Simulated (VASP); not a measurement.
# LaAs (F-43m) in VASP: notebook, part 2 of 2

VASP 6.6.1.

### 3 Single point, PBEsol

This run uses another cell than the first one, of 37.46 Å³/atom.

File INCAR:

```
PREC = Accurate ; ENCUT = 500
EDIFF = 1E-6 ; ISMEAR = 0
SIGMA = 0.05 ; LREAL = False
LASPH = True ; NELM = 200
ALGO = Normal ; ISIF = 2
LWAVE = False ; LCHARG = False
GGA = PS ; NBANDS = 15
GGA_COMPAT = False ; LMAXMIX = 6
```

File KPOINTS:

```
regular mesh
0
Gamma
  10 10 10
```

File POSCAR:

```
LaAs
1.0
    0.0000000000      3.3460448094      3.3460448094
    3.3460448094      0.0000000000      3.3460448094
    3.3460448094      3.3460448094      0.0000000000
La As
1 1
Direct
    0.0000000000      0.0000000000      0.0000000000
    0.2500000000      0.2500000000      0.2500000000
```

Potentials or basis: VASP PAW PBE potentials, release 64 (La, As).

The run is started by

```bash
$ cat potpaw_PBE.64/La/POTCAR potpaw_PBE.64/As/POTCAR > POTCAR
$ mpirun -np 1 vasp_std > vasp.out
```

OUTCAR:

```text
PREC = Accurate
   ENCUT = 500
   EDIFF = 1E-6
   ISMEAR = 0
   LREAL = False
   LASPH = True
   NELM = 200
   ISIF = 2
   GGA = PS

 ion  position               nearest neighbor table
   1  0.000  0.000  0.000-   2 2.90   2 2.90   2 2.90   2 2.90
   2  0.250  0.250  0.250-   1 2.90   1 2.90   1 2.90   1 2.90

  LATTYP: Found a face centered cubic cell.
 ALAT       =     6.6920896188

  Lattice vectors:

 A1 = (   0.0000000000,   3.3460448094,   3.3460448094)
 A2 = (   3.3460448094,   0.0000000000,   3.3460448094)
 A3 = (   3.3460448094,   3.3460448094,   0.0000000000)

Analysis of symmetry for initial positions (statically):
=====================================================================
 Subroutine PRICEL returns:
 Original cell was already a primitive cell.

 Routine SETGRP: Setting up the symmetry group for a
 face centered cubic supercell.

 Subroutine GETGRP returns: Found 24 space group operations
 (whereof 24 operations were pure point group operations)
 out of a pool of 48 trial point group operations.

The static configuration has the point symmetry T_d .

Analysis of symmetry for dynamics (positions and initial velocities):
=====================================================================
 Subroutine PRICEL returns:
 Original cell was already a primitive cell.

 Routine SETGRP: Setting up the symmetry group for a
 face centered cubic supercell.

 Subroutine GETGRP returns: Found 24 space group operations
 (whereof 24 operations were pure point group operations)
 out of a pool of 48 trial point group operations.

The dynamic configuration has the point symmetry T_d .

 Subroutine INISYM returns: Found 24 space group operations
 (whereof 24 operations are pure point group operations),
 and found     1 'primitive' translations

----------------------------------------------------------------------------------------

                                     Primitive cell

  volume of cell :      74.9247
[... 118 lines left out ...]
   LEPSILON=     F    determine dielectric tensor
   LRPA    =     F    only Hartree local field effects (RPA)
 non-spin polarized calculation
 Gauss-broadening in eV      SIGMA  =   0.05
  energy-cutoff  :      500.00
  volume of cell :       74.92
 maximum number of plane-waves:      1917
   NGX = 17   NGY = 17   NGZ = 17

 number of electron      16.0000001 magnetization

 Free energy of the ion-electron system (eV)
  ---------------------------------------------------
  ext. energy  EPLUGINS =         0.00000000
  ---------------------------------------------------
  free energy    TOTEN  =       -12.39093137 eV

  energy without entropy =      -12.39093137  energy(sigma->0) =      -12.39093137

 E-fermi :   3.7748     XC(G=0):  -8.4548

 val. band max:        3.4627009935   @ k =  -0.3000   0.5000   0.2000
 cond. band min:       4.7888112989   @ k =  -0.3000   0.5000   0.2000
 fundamental gap:      1.3261103054
 Fermi energy:         3.7748099537

 k-point     1 :       0.0000    0.0000    0.0000
  band No.  band energies     occupation
      1     -28.5069      2.00000
      2     -12.1749      2.00000
      3     -12.1749      2.00000
      4     -12.1749      2.00000
      5      -5.6669      2.00000
      6       2.1868      2.00000
      7       2.1868      2.00000
      8       2.1868      2.00000
      9       4.9631      0.00000
     10       6.2378      0.00000
     11       6.2378      0.00000
     12       6.2378      0.00000
     13       6.4203      0.00000
     14       6.4219      0.00000
[... 401 lines left out ...]
      2     -12.4529      2.00000
      3     -12.2539      2.00000
      4     -12.2457      2.00000
      5      -5.0480      2.00000
      6       1.5418      2.00000
      7       3.0243      2.00000
      8       3.0583      2.00000
      9       4.9574      0.00000
     10       6.0647      0.00000
     11       6.1885      0.00000
     12       6.2884      0.00000
     13       6.3057      0.00000
     14       6.4208      0.00000
     15       6.4751      0.00000

 [... further k-points ...]

------------------------ aborting loop because EDIFF is reached ----------------------------------------

  FORCE on cell =-STRESS in cart. coord.  units (eV):
  Direction    XX          YY          ZZ          XY          YZ          ZX
  --------------------------------------------------------------------------------------
  -------------------------------------------------------------------------------------
  Total        0.2785753      0.2785753      0.2785753     -0.0000000      0.0000000      0.0000000
  in kB        5.9570047      5.9570047      5.9570047     -0.0000000      0.0000000      0.0000000
  external PRESSURE =       5.9570047 kB  Pullay stress =       0.0000000 kB

 VOLUME and BASIS-vectors are now :
 -----------------------------------------------------------------------------
  energy-cutoff  :      500.00
  volume of cell :       74.92
      direct lattice vectors                 reciprocal lattice vectors
     0.000000000  3.346044809  3.346044809    -0.149430157  0.149430157  0.149430157
     3.346044809  0.000000000  3.346044809     0.149430157 -0.149430157  0.149430157
     3.346044809  3.346044809  0.000000000     0.149430157  0.149430157 -0.149430157

 POSITION                                       TOTAL-FORCE (eV/Angst)
 -----------------------------------------------------------------------------------
      0.00000      0.00000      0.00000         0.000000      0.000000      0.000000
      1.67302      1.67302      1.67302        -0.000000     -0.000000     -0.000000
 -----------------------------------------------------------------------------------
    total drift:                                0.000000      0.000000      0.000000

  FREE ENERGIE OF THE ION-ELECTRON SYSTEM (eV)
  ---------------------------------------------------
  free  energy   TOTEN  =       -12.3909313721 eV

  energy  without entropy=      -12.3909313721  energy(sigma->0) =      -12.39093137
```

OSZICAR:

```text
N       E                     dE             d eps       ncg     rms          rms(c)
DAV:   1     0.140108313766E+03    0.14011E+03   -0.54963E+03  1410   0.122E+03
DAV:   2     0.462591663070E+01   -0.13548E+03   -0.12364E+03  1797   0.186E+02
DAV:   3    -0.123006409348E+02   -0.16927E+02   -0.16593E+02  2071   0.107E+02
DAV:   4    -0.130892333899E+02   -0.78859E+00   -0.78507E+00  2612   0.183E+01
DAV:   5    -0.131181401076E+02   -0.28907E-01   -0.28896E-01  1894   0.325E+00    0.399E+00
DAV:   6    -0.124742718686E+02    0.64387E+00   -0.16451E+00  1990   0.499E+00    0.224E+00
DAV:   7    -0.123905898300E+02    0.83682E-01   -0.32041E-01  2461   0.253E+00    0.995E-01
DAV:   8    -0.123903534339E+02    0.23640E-03   -0.51088E-02  2734   0.193E+00    0.243E-01
DAV:   9    -0.123907434821E+02   -0.39005E-03   -0.13589E-02  2760   0.928E-01    0.121E-01
DAV:  10    -0.123907550274E+02   -0.11545E-04   -0.19271E-03  1876   0.226E-01    0.620E-02
DAV:  11    -0.123909131079E+02   -0.15808E-03   -0.69560E-04  2694   0.173E-01    0.224E-02
DAV:  12    -0.123909173160E+02   -0.42081E-05   -0.44502E-05  2412   0.480E-02    0.168E-02
DAV:  13    -0.123909277664E+02   -0.10450E-04   -0.71349E-05  1971   0.576E-02    0.481E-03
DAV:  14    -0.123909311185E+02   -0.33521E-05   -0.27641E-05  2427   0.265E-02    0.453E-03
DAV:  15    -0.123909313721E+02   -0.25353E-06   -0.50177E-07  1324   0.510E-03
   1 F= -.12390931E+02 E0= -.12390931E+02  d E =-.438038E-20
```

Run time: 70 s. Hardware: 1 thread of Intel Xeon 8481C, shared host; peak memory 0.25 GiB.

Results:

| Quantity | Value |
| --- | --- |
| Free energy | -12.3909 eV |
| Pressure | 0.6 GPa |
| Band gap on the k mesh | 1.33 eV |

Levels at points of the mesh, in eV from the valence-band top:
```
           k point  band 4  band 5  band 6  band 7  band 8  band 9  band 10  band 11  band 12  band 13
(0.00, 0.00, 0.00)  -15.64   -9.13   -1.28   -1.28   -1.28    1.50     2.78     2.78     2.78     2.96
(0.50, 0.00, 0.00)  -15.67   -8.57   -1.25   -0.88   -0.88    2.38     2.61     2.62     2.62     2.91
(0.50, 0.50, 0.00)  -15.73   -8.38   -2.04   -0.02   -0.02    1.41     2.55     2.73     2.81     2.81
```

Caveat: the PAW data sets were made with another functional, which shifts forces and pressure a little; spin-orbit coupling is left out, which moves the levels of the heavy elements.
